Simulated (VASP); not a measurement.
Set up this calculation in VASP 6.6.1, as the native input.

* Task: relaxation of the atoms
* Functional: r2SCAN
* Potentials or basis: VASP PAW PBE potentials, release 64 (Zn, Ag, Sb)
* Cutoff: 520 eV
* k mesh: 6 × 6 × 6
* Occupations: methfessel-paxton, width 0.2 eV
* Spin: no spin polarisation
* Further INCAR settings: ALGO = Normal; EDIFF = 1e-07; IBRION = 2; EDIFFG = -0.01; NSW = 40

The structure of ZnAg3Sb lies in POSCAR:

```
ZnAg3Sb
1.0
    4.7544963600      0.0000000000      0.0000000000
    0.0000000000      4.7544963600      0.0000000000
    0.0000000000      0.0000000000      4.7544963600
Zn Ag Sb
1 3 1
Direct
    0.5000000000      0.5000000000      0.5000000000
    0.0000000000      0.5000000000      0.5000000000
    0.5000000000      0.0000000000      0.5000000000
    0.5000000000      0.5000000000      0.0000000000
    0.0000000000      0.0000000000      0.0000000000
```

The cell was built by a generator and needn't be a form met in nature.

The input as run:

INCAR

```
PREC     = Accurate       # precision mode
ENCUT    = 520            # plane-wave cutoff, eV
EDIFF    = 1E-7           # SCF threshold, eV
ISMEAR   = 1              # smearing method
SIGMA    = 0.2            # smearing width, eV
LREAL    = False          # projectors in reciprocal space
LASPH    = True           # aspherical terms in the spheres
NELM     = 100            # most SCF steps
ALGO     = Normal         # electronic algorithm
ISIF     = 2              # what is computed and relaxed
LWAVE    = False          # write WAVECAR
LCHARG   = False          # write CHGCAR
METAGGA  = R2SCAN         # meta-GGA
LMIXTAU  = True         
IBRION   = 2              # ionic algorithm
NSW      = 40             # ionic steps
EDIFFG   = -0.01          # ionic threshold
```

KPOINTS

```
Automatic mesh
0
Gamma
  6 6 6
```

Potentials or basis: VASP PAW PBE potentials, release 64 (Zn, Ag, Sb).

The run is started by

```bash
$ cat potpaw_PBE.64/Zn/POTCAR potpaw_PBE.64/Ag/POTCAR potpaw_PBE.64/Sb/POTCAR > POTCAR
$ mpirun -np 1 vasp_std > vasp.out
```

Results of the run:

```yaml
Pressure_after_relaxing: 2.3 GPa
Band_gap_on_the_k_mesh: none (metal or under the smearing width)
```

Caveat: the relaxation stopped at its first step, so nothing moved; the PAW data sets were made with another functional, which shifts forces and pressure a little.

Run time: 6.9 min on 1 thread of AMD EPYC 7R43 64-Core Processor (Zen 3), with other jobs on the host, peak memory 0.22 GiB.
